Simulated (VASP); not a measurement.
Input:

```
CELL_PARAMETERS angstrom
      4.64512     0.00000     0.00000
      0.00000     4.64512     0.00000
      0.00000     0.00000     2.96924
ATOMIC_POSITIONS crystal
  Ti 0.00000 0.00000 0.00000
  Ti 0.50000 0.50000 0.50000
  O  0.30495 0.30495 0.00000
  O  0.80495 0.19505 0.50000
  O  0.19505 0.80495 0.50000
  O  0.69505 0.69505 0.00000
```

All values below come from PBE GGA, VASP's PBE PAW potentials (set 64) (plane waves; VASP 6.6.1). Run with 600 eV cut-off, 8×8×10 Γ-centred mesh, Gaussian smearing of 0.050 eV, potentials Ti_sv O.

Each row applies one change to this cell, which was relaxed at other settings and keeps the small stress of the first row; at a fixed cut-off the stress holds a Pulay part, so it need not integrate to ΔE exactly. Stress is in GPa, positive when the cell is compressed; gaps are those on the k-mesh, and 0.00 means metallic.

```csv
change,ΔE (meV/atom),σxx,σyy,σzz,"largest shear component, with its sign (GPa)",largest force (eV/Å),gap (eV)
none,0.0,-0.18,-0.18,-0.42,0.00,0.009,1.82
uniaxial strain of +0.5 % along z with the ions relaxed,0.4,-0.91,-0.91,-2.71,0.00,0.003,1.81
uniaxial strain of -0.5 % along z with the ions relaxed,0.4,0.57,0.57,1.97,0.00,0.001,1.84
uniaxial strain of +1.0 % along z with the ions relaxed,1.5,-1.61,-1.61,-4.94,0.00,0.000,1.79
uniaxial strain of -1.0 % along z with the ions relaxed,1.6,1.32,1.32,4.42,0.00,0.002,1.85
uniaxial strain of +1.5 % along z with the ions relaxed,3.3,-2.32,-2.32,-7.10,0.00,0.001,1.78
uniaxial strain of -1.5 % along z with the ions relaxed,3.7,2.09,2.09,6.94,0.00,0.002,1.86
uniaxial strain of +2.0 % along z with the ions relaxed,___,___,___,___,___,___,___
uniaxial strain of -2.0 % along z with the ions relaxed,6.6,2.87,2.87,9.54,0.00,0.001,1.87
uniaxial strain of +2.5 % along z with the ions relaxed,9.2,-3.69,-3.69,-11.21,0.00,0.000,1.75
uniaxial strain of -2.5 % along z with the ions relaxed,10.3,3.66,3.66,12.20,0.00,0.003,1.88
uniaxial strain of +3.0 % along z with the ions relaxed,13.1,-4.35,-4.35,-13.16,0.00,0.000,1.73
uniaxial strain of -3.0 % along z with the ions relaxed,___,___,___,___,___,___,___
```

**Question.** Complete the blanks.

**Answer.** 
- uniaxial strain of -3.0 % along z with the ions relaxed, ΔE (meV/atom): 15.0
- uniaxial strain of -3.0 % along z with the ions relaxed, σxx: 4.48
- uniaxial strain of -3.0 % along z with the ions relaxed, σyy: 4.48
- uniaxial strain of -3.0 % along z with the ions relaxed, σzz: 14.96
- uniaxial strain of -3.0 % along z with the ions relaxed, largest shear component, with its sign (GPa): 0.00
- uniaxial strain of -3.0 % along z with the ions relaxed, largest force (eV/Å): 0.000
- uniaxial strain of -3.0 % along z with the ions relaxed, gap (eV): 1.89
- uniaxial strain of +2.0 % along z with the ions relaxed, ΔE (meV/atom): 5.9
- uniaxial strain of +2.0 % along z with the ions relaxed, σxx: -3.01
- uniaxial strain of +2.0 % along z with the ions relaxed, σyy: -3.01
- uniaxial strain of +2.0 % along z with the ions relaxed, σzz: -9.18
- uniaxial strain of +2.0 % along z with the ions relaxed, largest shear component, with its sign (GPa): 0.00
- uniaxial strain of +2.0 % along z with the ions relaxed, largest force (eV/Å): 0.001
- uniaxial strain of +2.0 % along z with the ions relaxed, gap (eV): 1.76

Failed runs are left out, and for metals the shear rows, which the mesh's noise covers.

The compound is TiO2 in the rutile structure.
